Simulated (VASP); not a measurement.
Data:

```
CELL_PARAMETERS angstrom
      2.03963    -3.53273     0.00000
      2.03963     3.53273     0.00000
      0.00000     0.00000     5.13046
ATOMIC_POSITIONS crystal
  Te 0.33333 0.66667 0.26332
  Te 0.66667 0.33333 0.73668
  Pt 0.00000 0.00000 0.00000
```

All values below come from MS2 meta-GGA, VASP's PBE PAW potentials (set 64) (plane waves; VASP). Run with 520 eV cut-off, 9×9×6 Γ-centred mesh, first-order Methfessel-Paxton smearing of 0.10 eV, potentials Te Pt.

Question: The ions and cell shape at fixed volume are relaxed. What does this cell relax into?

Answer: 
```
CELL_PARAMETERS angstrom
      2.02538    -3.50806     0.00000
      2.02538     3.50806     0.00000
      0.00000     0.00000     5.20288
ATOMIC_POSITIONS crystal
  Te 0.33333 0.66667 0.25740
  Te 0.66667 0.33333 0.74260
  Pt 0.00000 0.00000 0.00000
```
Space group P-3m1 (164), at a tolerance of 0.03 Å.

Question: How much energy does the relaxation gain?

Answer: The energy (σ→0) changes by -4.2 meV/atom, in 5 ionic steps.

```csv
step,E(σ→0) (eV),max force (eV/Å),pressure (GPa),volume (Å³)
1,13.0266,0.300,-3.19,73.93
2,13.0176,0.152,-2.45,73.93
3,13.0141,0.009,-1.58,73.93
4,13.0141,0.022,-1.50,73.93
5,13.0139,0.007,-1.50,73.93
```

The compound is PtTe2 in the 1T layered structure. This cell is one point of a volume scan, at 1.03 of the reference volume. Symmetry was kept, so distortions that lower it aren't found.
